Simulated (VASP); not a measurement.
Consider the following.

```
AuCu3
1.0
    3.68555     0.00000     0.00000
    0.00000     3.68555     0.00000
    0.00000     0.00000     3.68555
Cu Au
3 1
Cartesian
  0.00000   1.84277   1.84277
  1.84277   0.00000   1.84277
  1.84277   1.84277   0.00000
  0.00000   0.00000   0.00000
```

Method: PBE GGA with D3 dispersion (Becke-Johnson damping), VASP's PBE PAW potentials (set 64) (plane waves; VASP). Settings: 520 eV cut-off, 8×8×8 Γ-centred mesh, first-order Methfessel-Paxton smearing of 0.10 eV, potentials Cu Au.

**Question.** Give the stress tensor in GPa (positive for a compressed cell).

**Answer.** 
```
5.49  0.00  0.00
0.00  5.49  0.00
0.00  0.00  5.49
```
The pressure is its mean diagonal, 5.49 GPa.

The compound is Cu3Au in the L1_2 structure. This cell is one point of a volume scan, at 0.97 of the reference volume.
